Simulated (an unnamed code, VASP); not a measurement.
# SnO: VASP beside the unnamed code

Aim: how closely do two programs agree when they are given the same cell, functional and k mesh? The cell is generated by rule, not measured, and may not be a known phase. The cell is taken from a series of runs on this material, whose earlier steps may have relaxed or scaled it; both programs get it as it stands.

Main program and level: unnamed code; plane waves, with VASP 6.6.1 beside it; zone-centre phonons at PBEsol.

The structure was built from a prototype and need not be the compound's stable phase.

**1. The starting structure**

It takes space group Cmmm (No. 65, orthorhombic). The conventional cell has a = 6.247 Å, b = 6.955 Å, c = 2.938 Å, α = 90.00°, β = 90.00°, γ = 90.00°. Nearest to Sn lie 4 O at 2.40 Å. O has 4 Sn at 2.40 Å nearest. Farther neighbours and most contacts between anions are not listed.

Structure file:

```cif
data_structure
_symmetry_space_group_name_H-M 'P 1'
_symmetry_Int_Tables_number 1
_cell_length_a 4.6742
_cell_length_b 4.6742
_cell_length_c 2.9378
_cell_angle_alpha 90.000
_cell_angle_beta 90.000
_cell_angle_gamma 96.137
_cell_volume 63.82
loop_
_atom_site_label
_atom_site_type_symbol
_atom_site_fract_x
_atom_site_fract_y
_atom_site_fract_z
_atom_site_occupancy
Sn1 Sn 0.22996 0.22996 0.00000 1
Sn2 Sn 0.77004 0.77004 0.00000 1
O3 O 0.82200 0.17800 0.50000 1
O4 O 0.17800 0.82200 0.50000 1
```

**2. VASP: zone-centre phonons, PBEsol**

Second derivatives magnify differences that forces hide, and they need a tight electronic threshold.

Lines of VASP's logs that name or quote its potential files are left out.

The input, INCAR:

```
SYSTEM = SnO
PREC = Accurate
ENCUT = 600
EDIFF = 1E-08
NELM = 120
ISMEAR = 1
SIGMA = 0.15
LREAL = .FALSE.
ALGO = Normal
GGA = PS
NBANDS = 26
LORBIT = 11
LWAVE = .FALSE.
LCHARG = .FALSE.
ISIF = 2
IBRION = 8
LASPH = .TRUE.
GGA_COMPAT = .FALSE.
KPAR = 2
```

The input, POSCAR:

```
SnO
1.0
    3.1235102797     -3.4773394612      0.0000000000
    3.1235102797      3.4773394612      0.0000000000
    0.0000000000      0.0000000000      2.9378134181
Sn O
2 2
Direct
    0.2299607811      0.2299607811      0.0000000000
    0.7700392189      0.7700392189      0.0000000000
    0.8219978576      0.1780021424      0.5000000000
    0.1780021424      0.8219978576      0.5000000000
```

The input, KPOINTS:

```
Automatic mesh
0
Gamma
8 8 12
0 0 0
```

Potentials, in the order of the species: Sn_d and O (PBE family, release 64).

Command:

```bash
$ mpirun -np 2 vasp_std
```

Numbers of over 12 decimals in the logs are rounded to 6 here.

What it wrote:

```text
[banner, memory and clock lines left out]
running    2 mpi-ranks, on    1 nodes
 distrk:  each k-point on    1 cores,    2 groups
 distr:  one band on    1 cores,    1 groups

 POSCAR found type information on POSCAR SnO
 POSCAR found :  2 types and       4 ions
|                                                                             |
|               ----> ADVICE to this user running VASP <----                  |
|                                                                             |
|     You enforced a specific xc type in the INCAR file but a different       |
|     [... a line on the potential file left out ...]
|     I HOPE YOU KNOW WHAT YOU ARE DOING!                                     |
|                                                                             |

 LDA part: xc-table for (Slater+PW92), standard interpolation
 POSCAR, INCAR and KPOINTS ok, starting setup
 FFT: planning ... GRIDC
 FFT: planning ... GRID_SOFT
 FFT: planning ... GRID
 WAVECAR not read
 entering main loop
       N       E                     dE             d eps       ncg     rms          rms(c)
DAV:   1     0.435347340155E+03    0.43535E+03   -0.22349E+04  7834   0.264E+03
DAV:   2     0.410067388121E+02   -0.39434E+03   -0.38319E+03  7980   0.589E+02
DAV:   3    -0.220439405423E+02   -0.63051E+02   -0.61640E+02  9074   0.197E+02
DAV:   4    -0.249095465935E+02   -0.28656E+01   -0.28522E+01  8612   0.449E+01
DAV:   5    -0.249760880295E+02   -0.66541E-01   -0.66501E-01  8770   0.730E+00    0.105E+01
DAV:   6    -0.219921119576E+02    0.29840E+01   -0.21038E+01 12314   0.527E+01    0.600E+00
DAV:   7    -0.217142582943E+02    0.27785E+00   -0.27986E+00  9450   0.103E+01    0.223E+00
DAV:   8    -0.216704527170E+02    0.43806E-01   -0.34191E-01  8104   0.372E+00    0.627E-01
DAV:   9    -0.216606437597E+02    0.98090E-02   -0.33051E-02 12968   0.157E+00    0.193E-01
DAV:  10    -0.216611463443E+02   -0.50258E-03   -0.53778E-03  9382   0.758E-01    0.970E-02
DAV:  11    -0.216610105680E+02    0.13578E-03   -0.10755E-03 11760   0.238E-01    0.226E-02
DAV:  12    -0.216610126348E+02   -0.20668E-05   -0.87385E-05  7962   0.660E-02    0.148E-02
DAV:  13    -0.216610115470E+02    0.10878E-05   -0.76264E-06  8502   0.213E-02    0.517E-03
DAV:  14    -0.216610112630E+02    0.28401E-06   -0.55598E-07 11302   0.715E-03    0.616E-04
DAV:  15    -0.216610112110E+02    0.51934E-07   -0.23038E-08  6798   0.971E-04    0.236E-04
DAV:  16    -0.216610112053E+02    0.57853E-08   -0.20644E-09  4162   0.429E-04
   1 F= -.21661011E+02 E0= -.21660978E+02  d E =-.998430E-04
 Linear response reoptimize wavefunctions to high precision
DAV:   1    -0.216610111962E+02    0.90304E-08   -0.93002E-10  4180   0.335E-04
DAV:   2    -0.216610111962E+02   -0.16371E-10   -0.29620E-10  4104   0.181E-04
 Linear response DOF=           6
 Linear response progress:
  Degree of freedom:   1/  6
       N       E                     dE             d eps       ncg     rms          rms(c)
RMM:   1    -0.219549297702E+00   -0.21955E+00    0.80996E-01  9831   0.116E+01
RMM:   2    -0.226183486370E+00   -0.66342E-02   -0.19139E-02 13461   0.105E+00    0.919E-02
RMM:   3    -0.225873120991E+00    0.31037E-03   -0.13802E-03 13323   0.275E-01    0.463E-02
RMM:   4    -0.225483551009E+00    0.38957E-03   -0.20440E-04 14026   0.114E-01    0.147E-02
RMM:   5    -0.225448543358E+00    0.35008E-04   -0.19694E-05 14695   0.311E-02    0.664E-03
RMM:   6    -0.225450943279E+00   -0.23999E-05    0.21996E-07 14239   0.112E-02    0.299E-03
RMM:   7    -0.225456486377E+00   -0.55431E-05   -0.21373E-07 14710   0.428E-03    0.182E-03
RMM:   8    -0.225462773523E+00   -0.62871E-05   -0.62431E-07 13496   0.215E-03    0.177E-04
RMM:   9    -0.225462168731E+00    0.60479E-06    0.73628E-08 14545   0.963E-04    0.196E-04
RMM:  10    -0.225462546576E+00   -0.37784E-06   -0.11344E-07 15084   0.368E-04    0.110E-04
RMM:  11    -0.225463074719E+00   -0.52814E-06   -0.47560E-08 14686   0.191E-04    0.956E-06
RMM:  12    -0.225463120981E+00   -0.46262E-07   -0.50339E-08 14378   0.121E-04    0.568E-06
RMM:  13    -0.225463157789E+00   -0.36807E-07   -0.25044E-08 15670   0.838E-05    0.213E-06
RMM:  14    -0.225463172070E+00   -0.14281E-07   -0.18033E-08 15410   0.638E-05    0.105E-06
RMM:  15    -0.225463164751E+00    0.73183E-08   -0.15008E-08 13972   0.557E-05    0.107E-06
 first order change of Fermi-energy  -0.16157E+00
 force on displaced ion       1 direction 1 :  -8.734   0.000   0.000
 Linear response progress:
  Degree of freedom:   2/  6
       N       E                     dE             d eps       ncg     rms          rms(c)
RMM:   1    -0.218482227590E+00   -0.21848E+00    0.80616E-01 15449   0.117E+01
RMM:   2    -0.224852565805E+00   -0.63703E-02   -0.17279E-02 21747   0.994E-01    0.589E-02
RMM:   3    -0.224785880225E+00    0.66686E-04   -0.12220E-03 22318   0.253E-01    0.352E-02
RMM:   4    -0.224623429447E+00    0.16245E-03   -0.11539E-04 23164   0.860E-02    0.192E-02
RMM:   5    -0.224499472343E+00    0.12396E-03   -0.17607E-05 22309   0.297E-02    0.821E-03
RMM:   6    -0.224489754198E+00    0.97181E-05   -0.23055E-06 23451   0.114E-02    0.347E-03
RMM:   7    -0.224501047312E+00   -0.11293E-04   -0.11705E-06 23545   0.368E-03    0.106E-03
RMM:   8    -0.224502407343E+00   -0.13600E-05   -0.25904E-07 23637   0.139E-03    0.220E-04
RMM:   9    -0.224503860998E+00   -0.14537E-05   -0.61154E-07 24228   0.523E-04    0.487E-05
RMM:  10    -0.224503982962E+00   -0.12196E-06   -0.16627E-07 24320   0.235E-04    0.102E-05
RMM:  11    -0.224504093165E+00   -0.11020E-06   -0.12382E-07 25088   0.118E-04    0.429E-06
RMM:  12    -0.224504135092E+00   -0.41927E-07   -0.36037E-08 24865   0.731E-05    0.187E-06
RMM:  13    -0.224504137929E+00   -0.28369E-08   -0.28795E-08 24406   0.545E-05    0.803E-07
 first order change of Fermi-energy   0.38641E-05
 force on displaced ion       1 direction 2 :  -0.000  -2.702   0.000
 Linear response progress:
  Degree of freedom:   3/  6
       N       E                     dE             d eps       ncg     rms          rms(c)
RMM:   1    -0.202226499313E+00   -0.20223E+00    0.58159E-01 14957   0.104E+01
RMM:   2    -0.207067896794E+00   -0.48414E-02   -0.15747E-02 20243   0.905E-01    0.641E-02
RMM:   3    -0.206742926367E+00    0.32497E-03   -0.10665E-03 20838   0.234E-01    0.327E-02
RMM:   4    -0.206289696404E+00    0.45323E-03   -0.10236E-04 20920   0.762E-02    0.809E-03
RMM:   5    -0.206241647243E+00    0.48049E-04   -0.93588E-06 21674   0.220E-02    0.413E-03
RMM:   6    -0.206235907852E+00    0.57394E-05   -0.14156E-06 21985   0.729E-03    0.121E-03
RMM:   7    -0.206241011332E+00   -0.51035E-05   -0.56383E-07 22423   0.247E-03    0.595E-04
RMM:   8    -0.206241005870E+00    0.54628E-08   -0.33785E-07 22135   0.101E-03    0.224E-04
RMM:   9    -0.206240879869E+00    0.12600E-06   -0.11028E-07 22316   0.502E-04    0.220E-05
RMM:  10    -0.206241035682E+00   -0.15581E-06   -0.84340E-08 23233   0.256E-04    0.171E-05
RMM:  11    -0.206241223593E+00   -0.18791E-06   -0.63236E-08 23516   0.158E-04    0.133E-05
RMM:  12    -0.206241221103E+00    0.24904E-08   -0.38018E-08 22993   0.111E-04    0.182E-06
 first order change of Fermi-energy  -0.13375E-03
 force on displaced ion       1 direction 3 :  -0.003   0.000   2.422
 Linear response progress:
  Degree of freedom:   4/  6
       N       E                     dE             d eps       ncg     rms          rms(c)
RMM:   1    -0.376740437584E+00   -0.37674E+00    0.36806E-01 24213   0.298E+00
RMM:   2    -0.370319276941E+00    0.64212E-02   -0.87985E-03 19034   0.632E-01    0.111E-01
RMM:   3    -0.371219585197E+00   -0.90031E-03   -0.81157E-04 20875   0.186E-01    0.620E-02
RMM:   4    -0.372220224452E+00   -0.10006E-02   -0.26184E-04 21850   0.978E-02    0.166E-02
RMM:   5    -0.372294973647E+00   -0.74749E-04   -0.16176E-05 20727   0.334E-02    0.360E-03
RMM:   6    -0.372278054802E+00    0.16919E-04   -0.46842E-06 22663   0.106E-02    0.236E-03
RMM:   7    -0.372266470756E+00    0.11584E-04   -0.69178E-07 21755   0.356E-03    0.875E-04
RMM:   8    -0.372265564467E+00    0.90629E-06   -0.25879E-07 21763   0.154E-03    0.290E-04
RMM:   9    -0.372267775167E+00   -0.22107E-05   -0.14828E-07 21014   0.615E-04    0.162E-04
RMM:  10    -0.372267085857E+00    0.68931E-06   -0.24717E-07 22595   0.234E-04    0.322E-05
RMM:  11    -0.372266959855E+00    0.12600E-06   -0.67509E-08 24054   0.101E-04    0.134E-05
RMM:  12    -0.372266977195E+00   -0.17340E-07   -0.53728E-08 23357   0.593E-05    0.340E-06
RMM:  13    -0.372266979379E+00   -0.21840E-08   -0.24187E-08 24240   0.455E-05    0.101E-06
 first order change of Fermi-energy   0.55798E-04
 force on displaced ion       3 direction 1 :   0.985   0.001   0.000
 Linear response progress:
  Degree of freedom:   5/  6
       N       E                     dE             d eps       ncg     rms          rms(c)
RMM:   1    -0.379800467864E+00   -0.37980E+00    0.29704E-01 14206   0.295E+00
RMM:   2    -0.371252530897E+00    0.85479E-02   -0.94369E-03 12482   0.671E-01    0.119E-01
RMM:   3    -0.372284216331E+00   -0.10317E-02   -0.93964E-04 12887   0.181E-01    0.669E-02
RMM:   4    -0.372792150251E+00   -0.50793E-03   -0.19418E-04 12591   0.837E-02    0.365E-02
RMM:   5    -0.373272369293E+00   -0.48022E-03   -0.59200E-05 13330   0.442E-02    0.111E-02
RMM:   6    -0.373313952804E+00   -0.41584E-04   -0.47955E-06 13604   0.145E-02    0.555E-03
RMM:   7    -0.373306449497E+00    0.75033E-05   -0.91586E-07 13023   0.631E-03    0.165E-03
RMM:   8    -0.373299604513E+00    0.68450E-05   -0.11644E-07 13612   0.206E-03    0.602E-04
RMM:   9    -0.373298427423E+00    0.11771E-05   -0.19417E-08 14000   0.832E-04    0.986E-05
RMM:  10    -0.373299008239E+00   -0.58082E-06    0.27339E-08 12845   0.308E-04    0.273E-05
RMM:  11    -0.373298837160E+00    0.17108E-06    0.51335E-09 14883   0.130E-04    0.940E-06
RMM:  12    -0.373298788048E+00    0.49112E-07   -0.53673E-09 14755   0.575E-05    0.396E-06
RMM:  13    -0.373298759661E+00    0.28386E-07    0.11240E-09 14967   0.408E-05    0.607E-07
RMM:  14    -0.373298765884E+00   -0.62228E-08   -0.12673E-08 13636   0.355E-05    0.204E-07
 first order change of Fermi-energy  -0.66242E+00
 force on displaced ion       3 direction 2 :   0.000  -7.217   0.000
 Linear response progress:
  Degree of freedom:   6/  6
       N       E                     dE             d eps       ncg     rms          rms(c)
RMM:   1    -0.360241052495E+00   -0.36024E+00    0.31412E-01 21708   0.291E+00
RMM:   2    -0.353838568117E+00    0.64025E-02   -0.99832E-03 18076   0.631E-01    0.119E-01
RMM:   3    -0.354923020923E+00   -0.10845E-02   -0.59349E-04 20099   0.166E-01    0.666E-02
RMM:   4    -0.356168476650E+00   -0.12455E-02   -0.26804E-04 19618   0.101E-01    0.130E-02
RMM:   5    -0.356091939295E+00    0.76537E-04   -0.13896E-05 20492   0.253E-02    0.249E-03
RMM:   6    -0.356070797556E+00    0.21142E-04   -0.12510E-06 21002   0.660E-03    0.147E-03
RMM:   7    -0.356066881282E+00    0.39163E-05   -0.24716E-07 20953   0.230E-03    0.931E-04
RMM:   8    -0.356064237581E+00    0.26437E-05   -0.62160E-08 21080   0.115E-03    0.113E-04
RMM:   9    -0.356065177429E+00   -0.93985E-06   -0.42099E-09 21432   0.299E-04    0.568E-05
RMM:  10    -0.356065468904E+00   -0.29148E-06    0.39240E-08 21870   0.121E-04    0.307E-05
RMM:  11    -0.356065264825E+00    0.20408E-06   -0.76053E-09 21648   0.727E-05    0.474E-06
RMM:  12    -0.356065283605E+00   -0.18780E-07   -0.50415E-09 22422   0.433E-05    0.190E-06
RMM:  13    -0.356065283875E+00   -0.26938E-09    0.10792E-08 19616   0.359E-05    0.318E-07
 first order change of Fermi-energy   0.61122E-03
 force on displaced ion       3 direction 3 :   0.000   0.001   1.567
 Linear response finished
```

Hardware: 2 MPI ranks of Intel Xeon 6975P-C (Granite Rapids), shared host.

[end of part 1 of 2]

[Lines on the potential files, build, host, timing and source positions are cut from VASP's logs without a mark.]

[Logs are printed without paths, hosts, clocks, repeated set-up lines and the standing remarks that a program may print on its own settings, such as how far it seeks lower states.]

[Hosts, paths, dates, database ids (printed as entryN), source tags and the programs' standing remarks are cut or masked in the printed files.]
